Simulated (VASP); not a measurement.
KLaSe2 (I-III-VI2 or I-V-VI2 ordering on rocksalt lattice), PBEsol single-point calculation: the unnamed code's output and VASP's

```
K La Se
1.0
     2.21946    1.28141    7.60529
    -2.21946    1.28141    7.60529
     0.00000   -2.56282    7.60529
K La Se
1 1 2
Direct
  0.00000 0.00000 0.00000
  0.50000 0.50000 0.50000
  0.23788 0.23788 0.23788
  0.76212 0.76212 0.76212
```

The unnamed code printed

```
SCF 1 converged in 7 iterations: F = -18532.871163 eV  dr2 = 1.64e-8
  greatest PAW one-centre occupation: 1.000 electrons in one spin orbital (limit 2), on the Se atom at site 3 (counted from 0), in its partial waves of l = 2
NSCF: frozen V_eff on 9 k-points
SCF converged after 7 iterations
Free energy (F): -18532.871163 eV
Harris-Foulkes:  -18532.871163 eV  (|F-HF|=1.38e-8)
Internal energy: -18532.871163 eV  (E = F + TS)
E sigma→0 (E₀):  -18532.871163 eV
Fermi energy:    5.729049 eV
--- Per-component energies (eV) ---
  E_band       = -955.185567
  E_kinetic    = 682.793818
  E_local      = -6524.722339  (includes V_loc(G=0)·N_el)
  E_nonlocal   = -1074.976114
  E_hartree    = 3063.904350
  E_xc         = -478.967061
  E_vxc        = -507.699940  (∫ρ·V_xc dr)
  E_paw        = -9826.280667  (= ΣΔE_a)
  E_vpaw       = 341.613314  (= ΣTr[D̂ρ^β])
  E_aug_tail   = -0.001186  (compensation charges beyond the density's cutoff)
  E_ewald      = -4376.916259
  E_core_change = 2.294295  (= ΣΔE_core)
  E_smearing   = -0.000000  (= −TS)
  E_closure    = 0.000000  (closes the sum)
  Σ components = -18532.871163   (vs F -18532.871163, Δ=0.00e0)
--- Forces (eV/Å), atoms counted from 1 ---
  atom   1  K      0.00000000     0.00000000    -0.00000000
  atom   2  La     0.00000000     0.00000000     0.00000000
  atom   3  Se     0.00000000     0.00000000    -0.18854255
  atom   4  Se     0.00000000     0.00000000     0.18854255
  max |Σ_I F_I| component: 8.33e-17 eV/Å
--- Stress (GPa, compression-positive) ---
       -1.608815       0.000000       0.000000
        0.000000      -1.608815      -0.000000
        0.000000       0.000000      -1.356738
  P = ⅓ Tr σ = -1.5248 GPa (-15.248 kbar)
--- Band table (eV; the first three rows and the last of 32) ---
  k-point 0: bands = ["-39.8647", "-39.8647", "-39.8646", "-39.8646", "-39.8618", "-39.8618", "-39.8594", "-39.8594", "-39.8593", "-39.8593", "-25.6810", "-23.0542", "-9.6286", "-9.2704", "-9.2704", "-6.6999", "-6.6038", "-6.6038", "-5.3721", "-4.5573", "3.3991", "4.3708", "4.3708", "5.5398", "5.7290", "5.7290", "8.8594", "8.9976", "8.9976", "9.0343", "9.0343"]
  k-point 1: bands = ["-39.8647", "-39.8647", "-39.8646", "-39.8646", "-39.8618", "-39.8618", "-39.8594", "-39.8593", "-39.8593", "-39.8593", "-25.6757", "-23.0526", "-9.5846", "-9.4001", "-9.2894", "-6.6861", "-6.6505", "-6.6105", "-5.1720", "-4.6733", "3.6618", "4.2805", "4.4648", "4.9880", "5.5540", "5.6131", "8.5924", "8.9449", "8.9873", "9.0512", "9.0877"]
  k-point 2: bands = ["-39.8647", "-39.8647", "-39.8646", "-39.8646", "-39.8618", "-39.8618", "-39.8593", "-39.8593", "-39.8593", "-39.8593", "-25.6650", "-23.0492", "-9.6474", "-9.4772", "-9.3268", "-6.7404", "-6.6445", "-6.6238", "-4.9869", "-4.7247", "3.8404", "4.1514", "4.5786", "4.6118", "5.3532", "5.3571", "8.4293", "8.9169", "8.9235", "9.0159", "9.0419"]
  k-point 31: bands = ["-39.8647", "-39.8647", "-39.8647", "-39.8647", "-39.8618", "-39.8618", "-39.8594", "-39.8594", "-39.8593", "-39.8593", "-25.6810", "-23.0543", "-9.6245", "-9.2704", "-9.2704", "-6.7570", "-6.6039", "-6.6039", "-5.1672", "-4.7193", "3.8701", "4.4302", "4.4302", "4.7064", "5.6107", "5.6107", "8.7935", "9.0247", "9.0247", "9.0663", "9.0663"]
```

Datasets and cutoffs are each program's own. VASP's cell holds 32 valence electrons and the unnamed code's 52. The unnamed code's stress includes a Pulay correction; VASP's doesn't.

Q: What does VASP give for the same cell and level of theory?

A: gap between bands v and c 2.19 eV; least direct gap 2.54 eV; pressure -1.5 GPa; largest force 0.19 eV/Å.

From OUTCAR

```
k-points           NKPTS =     32   k-points in BZ     NKDIM =     32   number of bands    NBANDS=     24

   NELECT =      32.0000    total number of electrons

   dimension x,y,z NGX =    60 NGY =   60 NGZ =   60
   dimension x,y,z NGXF=   120 NGYF=  120 NGZF=  120

  energy-cutoff  :      520.00
  volume of cell :      129.78
      direct lattice vectors                 reciprocal lattice vectors
     2.219464842  1.281408624  7.605294176     0.225279532  0.130065198  0.043829118
    -2.219464842  1.281408624  7.605294176    -0.225279532  0.130065198  0.043829118
     0.000000000 -2.562817248  7.605294176     0.000000000 -0.260130396  0.043829118

 k-points in reciprocal lattice and weights: KPOINTS created by Atomic Simulation Env
   0.00000000  0.00000000  0.00000000       0.005
   0.16666667  0.00000000 -0.00000000       0.028
   0.33333333  0.00000000 -0.00000000       0.028
   0.50000000  0.00000000 -0.00000000       0.014
   0.16666667  0.16666667 -0.00000000       0.028
   0.33333333  0.16666667  0.00000000       0.056
   0.50000000  0.16666667  0.00000000       0.056
  -0.33333333  0.16666667  0.00000000       0.056
   ...

 E-fermi :   2.1182

 k-point     1 :       0.0000    0.0000    0.0000
  band No.  band energies     occupation
      1     -29.4176      2.00000
      2     -26.7846      2.00000
      3     -13.3791      2.00000
      4     -13.0221      2.00000
      5     -13.0221      2.00000
      6     -10.4273      2.00000
      7     -10.3321      2.00000
      8     -10.3321      2.00000
      9      -9.0933      2.00000
     10      -8.2795      2.00000
     11      -0.3326      2.00000
     12       0.6378      2.00000
     13       0.6378      2.00000
     14       1.8159      2.00000
     15       2.0054      2.00000
     16       2.0054      2.00000
     17       5.2435      0.00000
     18       5.2558      0.00000
     19       5.2558      0.00000
     20       5.3197      0.00000
     21       5.4303      0.00000
     22       5.4303      0.00000
     23       5.6017      0.00000
     24       5.7937      0.00000

 k-point     2 :       0.1667    0.0000   -0.0000
  band No.  band energies     occupation
      1     -29.4124      2.00000
      2     -26.7829      2.00000
      3     -13.3354      2.00000
      4     -13.1513      2.00000
      5     -13.0411      2.00000
      6     -10.4135      2.00000
      7     -10.3788      2.00000
      8     -10.3387      2.00000
      9      -8.8938      2.00000
     10      -8.3952      2.00000
     11      -0.0700      2.00000
     12       0.5470      2.00000
     13       0.7321      2.00000
     14       1.2598      2.00000
     15       1.8274      2.00000
     16       1.8884      2.00000
     17       4.8944      0.00000
     18       5.2938      0.00000
     19       5.3723      0.00000
     20       5.4397      0.00000
     21       5.4672      0.00000
     22       5.5185      0.00000
     23       5.6281      0.00000
     24       5.6536      0.00000

 k-point     3 :       0.3333    0.0000   -0.0000
  band No.  band energies     occupation
      1     -29.4018      2.00000
      2     -26.7796      2.00000
      3     -13.3977      2.00000
      4     -13.2288      2.00000
      5     -13.0785      2.00000
      6     -10.4686      2.00000
      7     -10.3718      2.00000
      8     -10.3520      2.00000
      9      -8.7083      2.00000
     10      -8.4468      2.00000
     11       0.1099      2.00000
     12       0.4190      2.00000
     13       0.8463      2.00000
     14       0.8770      2.00000
     15       1.6251      2.00000
     16       1.6276      2.00000
     17       4.7068      0.00000
     18       5.2940      0.00000
     19       5.2994      0.00000
     20       5.3949      0.00000
     21       5.4275      0.00000
     22       5.4578      0.00000
     23       5.5536      0.00000
     24       5.6883      0.00000

 k-point     4 :       0.5000    0.0000   -0.0000
  band No.  band energies     occupation
      1     -29.3966      2.00000
      2     -26.7779      2.00000
      3     -13.5027      2.00000
      4     -13.1807      2.00000
      5     -13.0970      2.00000
      6     -10.5128      2.00000
      7     -10.3587      2.00000
      8     -10.3499      2.00000
      9      -8.7682      2.00000
     10      -8.3311      2.00000
     11      -0.1493      2.00000
     12       0.7670      2.00000
     13       0.8349      2.00000
     14       0.8468      2.00000
     15       1.3435      2.00000
     16       1.6069      2.00000
     17       4.6541      0.00000
     18       5.2642      0.00000
     19       5.3071      0.00000
     20       5.3676      0.00000
     21       5.4181      0.00000
     22       5.4675      0.00000
     23       5.5653      0.00000
     24       5.7088      0.00000

 ...

  Total       -1.2834561     -1.2834561     -1.0570499      0.0000000     -0.0000000     -0.0000000
  in kB      -15.8448605    -15.8448605    -13.0497706      0.0000000     -0.0000000     -0.0000000
  external PRESSURE =     -14.9131639 kB  Pullay stress =       0.0000000 kB

 POSITION                                       TOTAL-FORCE (eV/Angst)
 -----------------------------------------------------------------------------------
      0.00000      0.00000      0.00000         0.000000     -0.000000      0.000000
      0.00000     -0.00000     11.40794        -0.000000      0.000000      0.000000
      0.00000     -0.00000      5.42747         0.000000      0.000000     -0.190113
      0.00000     -0.00000     17.38841         0.000000     -0.000000      0.190113
 -----------------------------------------------------------------------------------
    total drift:                               -0.000000     -0.000000      0.000000

  FREE ENERGIE OF THE ION-ELECTRON SYSTEM (eV)
  ---------------------------------------------------
  free  energy   TOTEN  =       -21.3358550141 eV

  energy  without entropy=      -21.3358550141  energy(sigma->0) =      -21.33585501
```

Time and hardware: the PBEsol single point behind this (4 atoms in its input) took 5.6 min of wall time on one MPI rank of Intel Xeon Platinum 8488C. Command: `mpirun -np 1 vasp_std`. The host was shared with other jobs, which can slow a run.
